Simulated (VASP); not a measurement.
VASP runs on ZnTe (space group F-43m) share one base input (PBE GGA, plane waves, VASP's PBE PAW potentials (set 64)) and change the settings named in each case.

### INCAR
```
SYSTEM  =  ZnTe
PREC  =  Accurate; ENCUT  =  300; LREAL  =  .False.
LASPH  =  .True.
EDIFF  =  1E-6; NELM  =  100; ALGO  =  Normal
LMAXMIX  =  4
ISMEAR  =  0; SIGMA  =  0.01
GGA  =  PE
ISIF  =  2
LWAVE  =  .False.; LCHARG  =  .False.
```

**KPOINTS**
```
K-points
0
gamma
  9 9 9
```

**POSCAR**
```
ZnTe
1.0
  0.0000000000   3.1197830000   3.1197830000
  3.1197830000   0.0000000000   3.1197830000
  3.1197830000   3.1197830000   0.0000000000
Zn Te
1 1
Cartesian
  3.1197830000   3.1197830000   3.1197830000
  1.5598915000   1.5598915000   1.5598915000
```

POTCAR, in this order: Zn Te (PBE.64 set). Program: vasp_std.

| change | E(σ→0) (eV/atom) | pressure (GPa) |
|---|---|---|
| base run | -2.5912 | -1.12 |
| GGA = PS | -2.9301 | -3.44 |
| GGA_COMPAT = .FALSE., LNONCOLLINEAR = .TRUE., LSORBIT = .TRUE., MAGMOM = 0.0 0.0 0.0 0.0 0.0 0.0, program vasp_ncl | -2.6403 | -1.07 |
| KPOINTS 3×3×3 Γ-centred mesh | -2.4380 | -0.09 |
 Energies of different potentials or functionals have different zeros.  Unless said otherwise, spin-orbit coupling is left out, though it shifts the bands of the heavy elements here. At 300 eV the pressure can carry a Pulay error.

Left out are runs that ran out of time, are held back, or changed the cell or the kind of run, fixed moments of cells without a moment, rows past the twelfth, gaps on odd meshes, pressures of charged cells and columns that move by less than the noise.

The structure comes from a computed database's ZnTe entry; how it stands against other phases isn't given here. The cell was not relaxed at this level, its lattice was scaled by up to 2.5 %.
